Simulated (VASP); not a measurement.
Input:

```yaml
crystal:
  lattice:
    - [0.00000, 3.30724, 3.30724]
    - [3.30724, 0.00000, 3.30724]
    - [3.30724, 3.30724, 0.00000]
  atoms:
    - { symbol: Rb, position: [0.00000, 0.00000, 0.00000] }
    - { symbol: Cl, position: [0.50000, 0.50000, 0.50000] }
```

Method: r2SCAN meta-GGA, VASP's PBE PAW potentials (set 64) (plane waves; VASP). Settings: 400 eV cut-off, 9×9×9 Γ-centred mesh, Gaussian smearing of 0.010 eV, potentials Rb_sv Cl.

Problem. Give the direction-averaged independent-particle dielectric function (no local fields, no excitons; a broadening of 0.1 eV leaves a tail below the gap, and fine structure carries the noise of the k-mesh).

Solution. 
```tsv
ħω (eV)	ε₁	ε₂
0.00	2.42	0.00
0.50	2.43	0.00
1.00	2.44	0.00
1.50	2.45	0.00
2.00	2.48	0.01
2.50	2.51	0.01
3.00	2.55	0.01
3.50	2.61	0.01
4.00	2.69	0.02
4.50	2.79	0.03
5.00	2.95	0.04
5.50	3.21	0.12
6.00	3.21	0.44
6.50	3.63	0.81
7.00	4.11	1.11
7.50	3.43	2.03
8.00	3.35	2.44
8.50	1.57	2.64
9.00	1.51	1.57
9.50	2.14	0.81
10.00	3.33	1.51
10.50	2.99	3.10
11.00	1.52	2.98
11.50	0.03	2.52
```
ε₂ peaks at 8.3 eV (height 3.1), 10.7 eV (height 3.9); ε₁(0) averages 2.42, so the electronic refractive index below the gap tends to √2.42 = 1.56.

The compound is RbCl in the rock salt structure. It was relaxed first.
